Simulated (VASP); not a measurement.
A cell of Ni (fcc) near equilibrium:

```
CELL_PARAMETERS angstrom
      0.00000     1.75634     1.75634
      1.75634     0.00000     1.75634
      1.75634     1.75634     0.00000
ATOMIC_POSITIONS crystal
  Ni 0.00000 0.00000 0.00000
```
Starting moments (μB, in the order of the record's atoms Ni): 0.6.

Method: PBE GGA, VASP's PBE PAW potentials (set 64) (plane waves; VASP).

```tsv
run	ΔE (meV/atom)	σxx	σyy	σzz	largest shear component, with its sign (GPa)	largest force (eV/Å)	moment (μB)
as it is	0.0	0.55	0.55	0.55	0.00	0.000	0.59
after one change	2.8	3.11	3.11	4.89	0.00	0.000	0.59
```
Stress is in GPa, positive when the cell is compressed.

Task: Name the change that produced these shifts.
A. uniaxial strain of -1.5 % along z
B. biaxial strain of +1.0 % in the yz plane
C. isotropic strain of -2.0 %
D. isotropic strain of -1.5 %

Result: A, uniaxial strain of -1.5 % along z

The compound is Ni in the fcc structure. The spin order is the one that the start imposed; others were not tried in this run.
